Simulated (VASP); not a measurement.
All values below come from PBE GGA with spin-orbit coupling, VASP's PBE PAW potentials (set 64) (plane waves; VASP).

Input for VASP

### KPOINTS
```
Automatic mesh
0
Gamma
4 4 4
0 0 0
```

### POSCAR
```
CsSnBr3
1
    5.9107889844     0.0000000000     0.0000000000
    0.0000000000     5.9107889844     0.0000000000
    0.0000000000     0.0000000000     5.9107889844
Cs Sn Br
1 1 3
Direct
  0.0000000000   0.0000000000   0.0000000000
  0.5000000000   0.5000000000   0.5000000000
  0.5000000000   0.0000000000   0.5000000000
  0.0000000000   0.5000000000   0.5000000000
  0.5000000000   0.5000000000   0.0000000000
```

### INCAR
```
SYSTEM = CsSnBr3
PREC = Accurate; ENCUT = 400; LREAL = F
LASPH = T
EDIFF = 1E-6; NELM = 100; ALGO = Normal
LMAXMIX = 4
ISMEAR = 0; SIGMA = 0.05
GGA = PE; GGA_COMPAT = F
MAGMOM = 0 0 0 0 0 0 0 0 0 0 0 0 0 0 0
LSORBIT = T
LWAVE = T; LCHARG = F
```

POTCAR, in this order: Cs_sv Sn_d Br (PBE.64 set). Program: vasp_ncl.

Problem. Estimate the energy per atom (σ→0), band gap (on the k-mesh).

Solution. 
```yaml
energy per atom (σ→0): -3215 meV/atom
band gap (on the k-mesh): 0.34 eV
```

### OSZICAR
```
...
DAV:   7    -0.160648989636E+02    0.43339E-01   -0.41304E-01  1380   0.294E+00    0.124E+00
DAV:   8    -0.160705624223E+02   -0.56635E-02   -0.26442E-02  1220   0.101E+00    0.676E-01
DAV:   9    -0.160744271732E+02   -0.38648E-02   -0.82290E-03  1216   0.731E-01    0.115E-01
DAV:  10    -0.160748510883E+02   -0.42392E-03   -0.16309E-03  1364   0.279E-01    0.670E-02
DAV:  11    -0.160750879303E+02   -0.23684E-03   -0.45776E-04  1176   0.125E-01    0.160E-02
DAV:  12    -0.160751008687E+02   -0.12938E-04   -0.43263E-05  1448   0.448E-02    0.989E-03
DAV:  13    -0.160751017987E+02   -0.92994E-06   -0.36586E-06  1240   0.172E-02
   1 F= -.16075102E+02 E0= -.16075102E+02  d E =-.115535E-07  mag=    -0.0000     0.0000    -0.0000
```

The structure comes from a computed database's CsSnBr3 entry (Pm-3m); how it stands against other phases isn't given here. It was relaxed first.
